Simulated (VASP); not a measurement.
# Cr3B4 (Cmmm) in VASP: further runs

The runs below take Cr3B4 through single point, with PBE.

Everything below comes from runs of VASP 6.6.1. Logs are shortened: lines on timing, memory, paths and dates and some standing lists are left out, and cuts for length are marked.

**1. The cell of the first run**

The structure is orthorhombic, space group Cmmm (No. 65). The conventional cell has a = 3.697 Å, b = 9.541 Å, c = 4.177 Å, α = 90.00°, β = 90.00°, γ = 90.00°. Within 2.6 Å of Cr (site symmetry 2/m) lie 4 Cr at 1.85 to 2.56 Å and 2 B at 2.09 Å. Cr (site symmetry mmm) has 6 B at 2.09 to 2.79 Å and 4 Cr at 2.56 Å within 2.8 Å. Within 2.6 Å of B (site symmetry mmm) lie 6 B at 1.85 to 2.56 Å. Within 2.6 Å of B (site symmetry 2/m) lie 6 B at 1.85 to 2.56 Å and 2 Cr at 2.09 Å. Within 2.6 Å of B (site symmetry mmm) lie 6 B at 1.85 to 2.56 Å and 2 Cr at 2.09 Å.

The cell was generated, and may not be a known phase.

**2. Single point, PBE, collinear spin, ferrimagnetic start**

INCAR reads:

```
ALGO     = Normal         # electronic algorithm
EDIFF    = 1E-6           # SCF threshold, eV
ENCUT    = 500            # plane-wave cutoff, eV
GGA      = PE             # functional
GGA_COMPAT= False        
ISIF     = 2              # what is computed and relaxed
ISMEAR   = 0              # smearing method
ISPIN    = 2              # spin polarisation
LASPH    = True           # aspherical terms in the spheres
LCHARG   = False          # write CHGCAR
LMAXMIX  = 4              # l up to which the mixer works
LORBIT   = 11             # projections on sites
LREAL    = False          # projectors in reciprocal space
LWAVE    = False          # write WAVECAR
MAGMOM   = 3 3 -3 0 0 0 0 # initial moments
NBANDS   = 37             # bands
NELM     = 200            # most SCF steps
PREC     = Accurate       # precision mode
SIGMA    = 0.1            # smearing width, eV
```

KPOINTS reads:

```
k-points
0
Gamma
  6 6 4
```

POSCAR reads:

```
Cr3B4
1.0
    5.0557550852     -0.7845588729      0.0000000000
   -3.2073254523      3.9861329066      0.0000000000
    0.0000000000      0.0000000000      4.1770539933
Cr B
3 4
Direct
    0.5000000000      0.0000000000      0.0000000000
    0.0000000000      0.5000000000      0.0000000000
    0.5000000000      0.5000000000      0.0000000000
    0.0000000000      0.0000000000      0.5000000000
    0.5000000000      0.0000000000      0.5000000000
    0.0000000000      0.5000000000      0.5000000000
    0.5000000000      0.5000000000      0.5000000000
```

Potentials or basis: VASP PAW PBE potentials, release 64 (Cr_pv, B).

Launch:

```sh
cat potpaw_PBE.64/Cr_pv/POTCAR potpaw_PBE.64/B/POTCAR > POTCAR
mpirun -np 1 vasp_std > vasp.out
```

OUTCAR:

```text
EDIFF = 1E-6
   ENCUT = 500
   GGA = PE
   ISIF = 2
   ISMEAR = 0
   ISPIN = 2
   LASPH = True
   LORBIT = 11
   LREAL = False
   NELM = 200
   PREC = Accurate

 ion  position               nearest neighbor table
   1  0.500  0.000  0.000-   2 1.85   2 1.85   5 2.09   5 2.09   3 2.56   3 2.56
   2  0.000  0.500  0.000-   1 1.85   1 1.85   6 2.09   6 2.09   3 2.56   3 2.56
   3  0.500  0.500  0.000-   7 2.09   7 2.09   1 2.56   1 2.56   2 2.56   2 2.56
   4  0.000  0.000  0.500-   7 1.85   7 1.85
   5  0.500  0.000  0.500-   6 1.85   6 1.85   1 2.09   1 2.09
   6  0.000  0.500  0.500-   5 1.85   5 1.85   2 2.09   2 2.09
   7  0.500  0.500  0.500-   4 1.85   4 1.85   3 2.09   3 2.09

  LATTYP: Found a base centered orthorhombic cell.
 ALAT       =     3.6968592617
 B/A-ratio  =     2.5809431394
 C/A-ratio  =     1.1298926190

  Lattice vectors:

 A1 = (   5.0557550852,  -0.7845588729,   0.0000000000)
 A2 = (  -3.2073254523,   3.9861329066,   0.0000000000)
 A3 = (   0.0000000000,   0.0000000000,   4.1770539933)

Analysis of symmetry for initial positions (statically):
=====================================================================
 Subroutine PRICEL returns:
 Original cell was already a primitive cell.

 Routine SETGRP: Setting up the symmetry group for a
 base centered orthorhombic supercell.

 Subroutine GETGRP returns: Found  8 space group operations
 (whereof  8 operations were pure point group operations)
 out of a pool of  8 trial point group operations.

The static configuration has the point symmetry D_2h.

Analysis of symmetry for dynamics (positions and initial velocities):
=====================================================================
 Subroutine PRICEL returns:
 Original cell was already a primitive cell.

 Routine SETGRP: Setting up the symmetry group for a
 base centered orthorhombic supercell.

 Subroutine GETGRP returns: Found  8 space group operations
 (whereof  8 operations were pure point group operations)
 out of a pool of  8 trial point group operations.

The dynamic configuration has the point symmetry D_2h.

Analysis of structural, dynamic, and magnetic symmetry:
=====================================================================
 Subroutine PRICEL returns:
 Original cell was already a primitive cell.

 Routine SETGRP: Setting up the symmetry group for a
 base centered orthorhombic supercell.

[... 153 lines left out ...]
 number of electron      48.0000019 magnetization       0.0425560

 number of electron      48.0000019 magnetization      -0.0076017

 Free energy of the ion-electron system (eV)
  ---------------------------------------------------
  ext. energy  EPLUGINS =         0.00000000
  ---------------------------------------------------
  free energy    TOTEN  =       -45.09934858 eV

  energy without entropy =      -45.07533229  energy(sigma->0) =      -45.08734043

 E-fermi :   7.5225     XC(G=0): -11.9897

 val. band max:        7.5199645826   @ k =   0.5000   0.3333   0.5000
 cond. band min:       7.5353653550   @ k =   0.5000   0.3333   0.0000
 fundamental gap:      0.0154007723
 Fermi energy:         7.5224728193

 spin component 1

 k-point     1 :       0.0000    0.0000    0.0000
  band No.  band energies     occupation
      1     -38.6291      1.00000
      2     -35.8559      1.00000
      3     -35.7620      1.00000
      4     -35.5758      1.00000
      5     -35.3909      1.00000
      6     -35.1882      1.00000
[... 925 lines left out ...]
     35      11.1834      0.00000
     36      12.3113      0.00000

 [... further k-points ...]

 spin component 2

 k-point     1 :       0.0000    0.0000    0.0000
  band No.  band energies     occupation
      1     -38.6248      1.00000
      2     -35.8569      1.00000
      3     -35.7629      1.00000
      4     -35.5823      1.00000
      5     -35.4191      1.00000
      6     -35.1932      1.00000
[... 925 lines left out ...]
     35      11.1848      0.00000
     36      12.3084      0.00000

 [... further k-points ...]

 [bands above 36 left out]

------------------------ aborting loop because EDIFF is reached ----------------------------------------

  FORCE on cell =-STRESS in cart. coord.  units (eV):
  Direction    XX          YY          ZZ          XY          YZ          ZX
  --------------------------------------------------------------------------------------
  -------------------------------------------------------------------------------------
  Total        1.0242793      2.8525177      0.1229319      1.5833009      0.0000000      0.0000000
  in kB       22.2763802     62.0375406      2.6735644     34.4341750      0.0000000      0.0000000
  external PRESSURE =      28.9958284 kB  Pullay stress =       0.0000000 kB

 VOLUME and BASIS-vectors are now :
 -----------------------------------------------------------------------------
  energy-cutoff  :      500.00
  volume of cell :       73.67
      direct lattice vectors                 reciprocal lattice vectors
     5.055755085 -0.784558873  0.000000000     0.226015123  0.181856469  0.000000000
    -3.207325452  3.986132907  0.000000000     0.044484761  0.286663073  0.000000000
     0.000000000  0.000000000  4.177053993     0.000000000  0.000000000  0.239403178

 POSITION                                       TOTAL-FORCE (eV/Angst)
 -----------------------------------------------------------------------------------
      2.52788     -0.39228      0.00000        -0.000000      0.000000      0.000000
     -1.60366      1.99307      0.00000        -0.000000     -0.000000      0.000000
      0.92421      1.60079      0.00000         0.000000     -0.000000      0.000000
      0.00000      0.00000      2.08853        -0.000000      0.000000      0.000000
      2.52788     -0.39228      2.08853        -0.000000      0.000000      0.000000
     -1.60366      1.99307      2.08853        -0.000000      0.000000      0.000000
      0.92421      1.60079      2.08853        -0.000000      0.000000      0.000000
 -----------------------------------------------------------------------------------
    total drift:                               -0.000000      0.000000     -0.000000

  FREE ENERGIE OF THE ION-ELECTRON SYSTEM (eV)
  ---------------------------------------------------
  free  energy   TOTEN  =       -45.0993485789 eV

  energy  without entropy=      -45.0753322896  energy(sigma->0) =      -45.08734043

 total charge

# of ion       s       p       d       tot
------------------------------------------
    1        0.436   6.374   4.859  11.668
    2        0.436   6.374   4.859  11.668
    3        0.329   6.266   4.238  10.833
    4        0.664   0.849   0.000   1.512
    5        0.701   1.034   0.000   1.735
    6        0.701   1.034   0.000   1.735
    7        0.697   1.053   0.000   1.750
--------------------------------------------------
tot          3.962  22.983  13.955  40.901

 magnetization (x)

# of ion       s       p       d       tot
------------------------------------------
    1        0.000  -0.000  -0.001  -0.001
    2        0.000  -0.000  -0.001  -0.001
    3       -0.001   0.000  -0.009  -0.009
    4        0.000  -0.000   0.000  -0.000
    5        0.000   0.001   0.000   0.001
    6        0.000   0.001   0.000   0.001
    7        0.000   0.000   0.000   0.001
--------------------------------------------------
tot          0.000   0.001  -0.010  -0.009
```

stdout:

```text
POSCAR found type information on POSCAR CrB
 POSCAR found :  2 types and       7 ions
 scaLAPACK will be used
 LDA part: xc-table for (Slater+PW92), standard interpolation
 POSCAR, INCAR and KPOINTS ok, starting setup
 FFT: planning ... GRIDC
 FFT: planning ... GRID_SOFT
 FFT: planning ... GRID
 WAVECAR not read
 entering main loop
```

Run time: 19 min. Hardware: 1 thread of Oxide Virtual Turin-like, shared host; peak memory 0.31 GiB.

Results:

```
Free energy                                           : -45.0993 eV
Pressure                                              : 2.9 GPa
Band gap on the k mesh                                : zero (filled and empty bands overlap)
Net moment                                            : -0.01 μB per cell
Valence electrons inside the program's atomic spheres : Cr 11.67, 10.83 (each value once); B 1.51, 1.74, 1.75 (each value once)
```

Stress tensor (GPa, compression positive):
```
2.23 3.44 0.00
3.44 6.20 0.00
0.00 0.00 0.27
```

Levels at points of the mesh, in eV from the Fermi level:
Spin up:
```csv
k point,band 20,band 21,band 22,band 23,band 24,band 25,band 26,band 27,band 28,band 29
"(0.00, 0.00, 0.00)",-2.48,-1.77,-0.96,-0.84,-0.56,-0.46,0.80,1.16,1.35,2.86
"(0.50, 0.00, 0.00)",-0.99,-0.79,-0.60,-0.18,0.15,0.36,0.60,0.64,0.82,0.93
"(0.50, 0.50, 0.00)",-2.14,-1.03,-0.98,-0.28,-0.21,-0.03,0.20,1.00,1.07,1.10
"(0.00, 0.00, 0.50)",-1.16,-1.00,-0.65,-0.39,0.13,0.50,0.88,0.99,1.16,1.17
"(0.50, 0.00, 0.50)",-2.06,-1.84,-1.24,-0.05,0.05,0.51,0.51,0.54,0.65,0.70
"(0.50, 0.50, 0.50)",-1.88,-1.28,-1.24,-0.75,-0.67,-0.09,0.47,1.02,1.60,1.62
```
Spin down:
| k point | band 20 | band 21 | band 22 | band 23 | band 24 | band 25 | band 26 | band 27 | band 28 | band 29 |
| --- | --- | --- | --- | --- | --- | --- | --- | --- | --- | --- |
| (0.00, 0.00, 0.00) | -2.49 | -1.77 | -0.97 | -0.85 | -0.56 | -0.47 | 0.80 | 1.16 | 1.35 | 2.86 |
| (0.50, 0.00, 0.00) | -0.99 | -0.79 | -0.60 | -0.18 | 0.15 | 0.35 | 0.59 | 0.65 | 0.83 | 0.92 |
| (0.50, 0.50, 0.00) | -2.14 | -1.03 | -0.98 | -0.29 | -0.22 | -0.04 | 0.20 | 1.01 | 1.07 | 1.10 |
| (0.00, 0.00, 0.50) | -1.16 | -1.01 | -0.65 | -0.40 | 0.12 | 0.50 | 0.88 | 1.00 | 1.14 | 1.17 |
| (0.50, 0.00, 0.50) | -2.06 | -1.85 | -1.24 | -0.04 | 0.05 | 0.51 | 0.51 | 0.53 | 0.64 | 0.70 |
| (0.50, 0.50, 0.50) | -1.89 | -1.28 | -1.24 | -0.76 | -0.67 | -0.11 | 0.47 | 1.01 | 1.60 | 1.62 |

Caveat: the k points lie up to 0.38 Å⁻¹ apart, too coarse for converged energies and pressures of a metal; atoms lie so close that the PAW spheres overlap strongly, which falsifies energies and pressures; the moments typed at the start vanished in this run.

**3. Single point, PBE**

This run uses another cell than the first one, of 10.55 Å³/atom.

INCAR reads:

```
SYSTEM = Cr3B4
PREC     = Accurate       ! precision mode
ENCUT    = 500            ! plane-wave cutoff, eV
EDIFF    = 1E-6           ! SCF threshold, eV
ISMEAR   = 0              ! smearing method
SIGMA    = 0.1            ! smearing width, eV
LREAL    = .FALSE.        ! projectors in reciprocal space
LASPH    = .TRUE.         ! aspherical terms in the spheres
NELM     = 120            ! most SCF steps
ALGO     = Normal         ! electronic algorithm
ISIF     = 2              ! what is computed and relaxed
LWAVE    = .FALSE.        ! write WAVECAR
LCHARG   = .FALSE.        ! write CHGCAR
GGA      = PE             ! functional
NBANDS   = 33             ! bands
GGA_COMPAT= .FALSE.
```

KPOINTS reads:

```
Automatic mesh
0
G
  12 12 10
  0 0 0
```

Changes to POSCAR since step 2:

```diff
@@ -2,5 +2,5 @@
 1.0
-    5.0557550852     -0.7845588729      0.0000000000
-   -3.2073254523      3.9861329066      0.0000000000
-    0.0000000000      0.0000000000      4.1770539933
+    1.8512219947     -4.7550531805      0.0000000000
+    1.8512219947      4.7550531805      0.0000000000
+    0.0000000000      0.0000000000      4.1943838719
 Cr B
```

Potentials or basis: VASP PAW PBE potentials, release 64 (Cr_pv, B).

Launch:

```sh
cat potpaw_PBE.64/Cr_pv/POTCAR potpaw_PBE.64/B/POTCAR > POTCAR
mpirun -np 1 vasp_std > vasp.out
```

OUTCAR:

```text
SYSTEM = Cr3B4
   PREC = Accurate
   ENCUT = 500
   EDIFF = 1E-6
   ISMEAR = 0
   LREAL = .FALSE.
   LASPH = .TRUE.
   NELM = 120
   ISIF = 2
   GGA = PE

 ion  position               nearest neighbor table
   1  0.500  0.000  0.000-   2 1.85   2 1.85   5 2.10   5 2.10   3 2.55   3 2.55
   2  0.000  0.500  0.000-   1 1.85   1 1.85   6 2.10   6 2.10   3 2.55   3 2.55
   3  0.500  0.500  0.000-   7 2.10   7 2.10   1 2.55   2 2.55   1 2.55   2 2.55
   4  0.000  0.000  0.500-   7 1.85   7 1.85
   5  0.500  0.000  0.500-   6 1.85   6 1.85   1 2.10   1 2.10
[... 1078 lines left out ...]
  Total        3.7427441     -0.0944501     -0.0434454      0.0000000      0.0000000      0.0000000
  in kB       81.2061030     -2.0492774     -0.9426331      0.0000000      0.0000000      0.0000000
  external PRESSURE =      26.0713975 kB  Pullay stress =       0.0000000 kB

 VOLUME and BASIS-vectors are now :
 -----------------------------------------------------------------------------
  energy-cutoff  :      500.00
  volume of cell :       73.84
      direct lattice vectors                 reciprocal lattice vectors
     1.851221995 -4.755053181  0.000000000     0.270091864 -0.105151295  0.000000000
     1.851221995  4.755053181  0.000000000     0.270091864  0.105151295  0.000000000
     0.000000000  0.000000000  4.194383872     0.000000000  0.000000000  0.238414039

 POSITION                                       TOTAL-FORCE (eV/Angst)
 -----------------------------------------------------------------------------------
      0.92561     -2.37753      0.00000        -0.000000      0.000000      0.000000
      0.92561      2.37753      0.00000        -0.000000      0.000000      0.000000
      1.85122      0.00000      0.00000         0.000000      0.000000      0.000000
      0.00000      0.00000      2.09719        -0.000000      0.000000      0.000000
      0.92561     -2.37753      2.09719        -0.000000      0.000000      0.000000
      0.92561      2.37753      2.09719        -0.000000      0.000000      0.000000
      1.85122      0.00000      2.09719        -0.000000     -0.000000      0.000000
 -----------------------------------------------------------------------------------
    total drift:                                0.000000      0.000000     -0.000000

  FREE ENERGIE OF THE ION-ELECTRON SYSTEM (eV)
  ---------------------------------------------------
  free  energy   TOTEN  =       -45.1233678249 eV

  energy  without entropy=      -45.0985865234  energy(sigma->0) =      -45.11097717
```

Wall time 21 min (1 thread of Oxide Virtual Turin-like, shared host); peak memory 0.52 GiB.

Results:

```
Free energy            : -45.1234 eV
Pressure               : 2.6 GPa
Band gap on the k mesh : zero (bands 24 and 25 overlap by 0.85 eV)
```

Stress tensor (GPa, compression positive):
```
 8.12  0.00  0.00
 0.00 -0.20  0.00
 0.00  0.00 -0.09
```

Caveat: atoms lie so close that the PAW spheres overlap strongly, which falsifies energies and pressures; the stress differs along the axes, from -0 to 8 GPa; the run has no spin polarisation.
